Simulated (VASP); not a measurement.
Level of theory: PW91 GGA, VASP's PBE PAW potentials (set 64) (plane waves; VASP).

VASP ran on this input.

### INCAR
```
SYSTEM=NbN
PREC=Accurate; ENCUT=520; LREAL=.FALSE.
LASPH=.TRUE.
EDIFF=1E-6; NELM=100; ALGO=Normal
LMAXMIX=4
ISMEAR=1; SIGMA=0.1
GGA=91
IBRION=2; NSW=60; ISIF=3
EDIFFG=-0.01
LWAVE=.FALSE.; LCHARG=.FALSE.
```

KPOINTS:
```
kpoints
0
G
  13 13 13
0 0 0
```

File POSCAR:
```
NbN
1
    0.0000000000     2.1950000000     2.1950000000
    2.1950000000     0.0000000000     2.1950000000
    2.1950000000     2.1950000000     0.0000000000
Nb N
1 1
Direct
  0.0000000000   0.0000000000   0.0000000000
  0.5000000000   0.5000000000   0.5000000000
```

POTCAR, in this order: Nb_sv N (PBE.64 set). Program: vasp_std.

What will the output report for the number of irreducible k-points (NKPTS), largest plane-wave count, number of space-group operations, FFT grid (NGX, NGY, NGZ)?

```yaml
number of irreducible k-points (NKPTS): 84
largest_plane_wave_count: 584
number_of_space_group_operations: 48
FFT grid (NGX, NGY, NGZ): 24 × 24 × 24
```

The compound is NbN in the rock salt structure, the cubic δ form, which competes with hexagonal ones. This run relaxes it. Symmetry was kept, so distortions that lower it aren't found. VASP warned that the highest band is occupied, so more bands are needed.
